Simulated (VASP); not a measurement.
OSZICAR of a VASP run on CsBr (CsCl type):

### OSZICAR
```
       N       E                     dE             d eps       ncg     rms          rms(c)
DAV:   1     0.859588899938E+02    0.85959E+02   -0.65731E+03   480   0.114E+03
DAV:   2    -0.149550605285E+02   -0.10091E+03   -0.94625E+02   768   0.239E+02
DAV:   3    -0.231169217142E+02   -0.81619E+01   -0.81348E+01   620   0.665E+01
DAV:   4    -0.232278364599E+02   -0.11091E+00   -0.11077E+00   576   0.105E+01
DAV:   5    -0.232296849123E+02   -0.18485E-02   -0.18481E-02   616   0.118E+00    0.169E+00
DAV:   6    -0.227398194158E+02    0.48987E+00   -0.15362E+00   484   0.176E+01    0.101E+00
DAV:   7    -0.222077202624E+02    0.53210E+00   -0.45806E-01   552   0.631E+00    0.624E-01
DAV:   8    -0.223207225790E+02   -0.11300E+00   -0.12742E-01   556   0.279E+00    0.480E-01
DAV:   9    -0.223322812067E+02   -0.11559E-01   -0.19387E-02   508   0.141E+00    0.286E-01
DAV:  10    -0.223364818440E+02   -0.42006E-02   -0.12061E-02   524   0.117E+00    0.131E-01
DAV:  11    -0.223409691881E+02   -0.44873E-02   -0.19690E-03   576   0.416E-01    0.745E-02
DAV:  12    -0.223394581723E+02    0.15110E-02   -0.20985E-03   508   0.495E-01    0.363E-02
DAV:  13    -0.223414182670E+02   -0.19601E-02   -0.13964E-03   508   0.459E-01    0.145E-02
DAV:  14    -0.223415662155E+02   -0.14795E-03   -0.46272E-05   592   0.956E-02    0.640E-03
DAV:  15    -0.223416002429E+02   -0.34027E-04   -0.25555E-05   524   0.462E-02    0.679E-03
DAV:  16    -0.223416022201E+02   -0.19772E-05   -0.33132E-06   540   0.169E-02    0.309E-03
DAV:  17    -0.223416026561E+02   -0.43604E-06   -0.13505E-07   448   0.428E-03    0.211E-03
DAV:  18    -0.223416025882E+02    0.67904E-07   -0.67601E-07   524   0.748E-03
   1 F= -.22341603E+02 E0= -.22341603E+02  d E =-.708291E-14
```

Task: Which electronic solver shows in the log?

Result: It is blocked Davidson (ALGO = Normal, or the opening steps of other solvers). The INCAR had ALGO = Normal.

Task: Can the final energy be trusted as converged?

Result: Self-consistency was reached. It stopped with EDIFF = 1E-7, NELM = 100 (TPSS meta-GGA, plane waves, VASP's PBE PAW potentials (set 64)).

The compound is CsBr in the CsCl type structure. This cell is one point of a volume scan, at 0.97 of the reference volume.
